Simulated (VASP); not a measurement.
Calculation: LDA (Ceperley-Alder, Perdew-Zunger), VASP's LDA PAW potentials (set 64) (plane waves; VASP).

VASP input:

### INCAR
```
SYSTEM = Ga
PREC = Accurate
ENCUT = 520
EDIFF = 1E-7
NELM = 100
ALGO = Normal
LREAL = .FALSE.
LASPH = .TRUE.
ISMEAR = 0
SIGMA = 0.05
LMAXMIX = 4
LWAVE = .FALSE.
LCHARG = .FALSE.
LORBIT = 11
ICHARG = 11
```

### POSCAR
```
Ga
4.4866620
  0.4860903797  -0.8368157172   0.0000000000
  0.4860903797   0.8368157172   0.0000000000
  0.0000000000   0.0000000000   0.9999999093
Ga
4
Cartesian
  0.4860903797   0.5763355825   0.9156188149
  0.4860903797   0.2604801347   0.4156188602
  0.4860903797  -0.2604801347   0.5843810491
  0.4860903797  -0.5763355825   0.0843810944
```

File KPOINTS:
```
k-points along high-symmetry lines
8
Line-mode
Reciprocal
  0.000000   0.000000   0.000000 ! GAMMA
 -0.500000   0.500000   0.000000 ! Y

 -0.500000   0.500000   0.000000 ! Y
 -0.337048   0.662952   0.000000 ! C_0

  0.337048   0.337048   0.000000 ! SIGMA_0
  0.000000   0.000000   0.000000 ! GAMMA

  0.000000   0.000000   0.000000 ! GAMMA
  0.000000   0.000000   0.500000 ! Z

  0.000000   0.000000   0.500000 ! Z
  0.337048   0.337048   0.500000 ! A_0

 -0.337048   0.662952   0.500000 ! E_0
 -0.500000   0.500000   0.500000 ! T

 -0.500000   0.500000   0.500000 ! T
 -0.500000   0.500000   0.000000 ! Y

  0.000000   0.000000   0.000000 ! GAMMA
 -0.000000   0.500000   0.000000 ! S

 -0.000000   0.500000   0.000000 ! S
 -0.000000   0.500000   0.500000 ! R

 -0.000000   0.500000   0.500000 ! R
  0.000000   0.000000   0.500000 ! Z

  0.000000   0.000000   0.500000 ! Z
 -0.500000   0.500000   0.500000 ! T
```

POTCAR, in this order: Ga_d (LDA.64 set). Program: vasp_std. Read from the step before: CHGCAR.

Output of the run:

**OSZICAR**
```
       N       E                     dE             d eps       ncg     rms          rms(c)
DAV:   1     0.356808064793E+03    0.35681E+03   -0.26410E+04  5515   0.326E+03
DAV:   2     0.288507855542E+02   -0.32796E+03   -0.32225E+03  5612   0.570E+02
DAV:   3    -0.111032965583E+02   -0.39954E+02   -0.39419E+02  6142   0.154E+02
DAV:   4    -0.123008283621E+02   -0.11975E+01   -0.11802E+01  6291   0.302E+01
DAV:   5    -0.123256017284E+02   -0.24773E-01   -0.24767E-01  6558   0.443E+00
DAV:   6    -0.123269761418E+02   -0.13744E-02   -0.13744E-02  7979   0.919E-01
DAV:   7    -0.123269868849E+02   -0.10743E-04   -0.10743E-04  6667   0.852E-02
DAV:   8    -0.123269872333E+02   -0.34842E-06   -0.34815E-06  7949   0.148E-02
DAV:   9    -0.123269872356E+02   -0.22810E-08   -0.29062E-08  4148   0.149E-03
   1 F= -.12326987E+02 E0= -.12325488E+02  d E =-.299749E-02
```

File OUTCAR:
```
 val. band max:        5.3355048602   @ k =   0.0000   0.0000   0.4286

 cond. band min:       5.3427705041   @ k =  -0.5000   0.5000   0.3571



 k-point     1 :       0.0000    0.0000    0.0000
  band No.  band energies     occupation
      1      -9.9949      2.00000
      2      -9.9748      2.00000
      3      -9.9277      2.00000
      4      -9.9174      2.00000
      5      -9.9140      2.00000
      6      -9.8770      2.00000
      7      -9.8095      2.00000
      8      -9.7439      2.00000
      9      -9.7081      2.00000
     10      -9.6983      2.00000
     11      -9.6842      2.00000
     12      -9.6740      2.00000
     13      -9.6532      2.00000
     14      -9.6235      2.00000
     15      -9.5794      2.00000
     16      -9.5307      2.00000
     17      -9.4758      2.00000
     18      -9.4634      2.00000
     19      -9.4168      2.00000
     20      -9.3493      2.00000
     21      -6.1644      2.00000
     22       0.9551      2.00000
     23       1.2974      2.00000
     24       3.6263      2.00000
     25       3.9817      2.00000
     26       4.5380      2.00000
     27       6.3899      0.00000
     28       6.4059      0.00000
     29       6.5254      0.00000
     30      10.7870      0.00000
     31      10.9019      0.00000

 k-point     2 :      -0.0714    0.0714    0.0000
  band No.  band energies     occupation
      1      -9.9980      2.00000
      2      -9.9728      2.00000
      3      -9.9246      2.00000
      4      -9.9235      2.00000
      5      -9.9122      2.00000
      6      -9.8794      2.00000
      7      -9.8146      2.00000
      8      -9.7471      2.00000
      9      -9.7256      2.00000
     10      -9.7123      2.00000
     11      -9.6629      2.00000
     12      -9.6521      2.00000
     13      -9.6485      2.00000
     14      -9.6224      2.00000
     15      -9.5747      2.00000
     16      -9.5356      2.00000
     17      -9.4756      2.00000
     18      -9.4648      2.00000
...
```

The density is held fixed in this step, so its total energy and stress have no physical meaning.

The crystal is a metal: the "val. band max" and "cond. band min" above are only the highest filled and lowest empty levels among the sampled k-points, and their small difference is no band gap.

The compound is Ga in the alpha structure. It was relaxed first, which changed the volume by -6 %.
